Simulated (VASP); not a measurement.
Consider the following.

```yaml
crystal:
  lattice:
    - [0.00000, 2.91812, 2.93955]
    - [3.02178, 0.00000, 2.93955]
    - [3.02178, 2.91812, 0.00000]
  atoms:
    - { symbol: Li, position: [0.25000, 0.25000, 0.25000] }
    - { symbol: Li, position: [0.75000, 0.75000, 0.75000] }
    - { symbol: Se, position: [0.98388, 0.01612, 0.01612] }
```

Level of theory: PBE GGA, VASP's PBE PAW potentials (set 64) (plane waves; VASP). Numerical set-up: 520 eV cut-off, 6×6×6 Γ-centred mesh, Gaussian smearing of 0.050 eV, potentials Li_sv Se.

**Question.** Estimate the energy per atom (σ→0), pressure, largest force.

**Answer.** 
```json
{
  "energy per atom (σ→0)": "-3.699 eV/atom",
  "pressure": "17.6 kbar",
  "largest_force": "0.374 eV/Å"
}
```

The compound is Li2Se in the antifluorite structure. The cell was not relaxed at this level, atoms are displaced from their ideal sites.
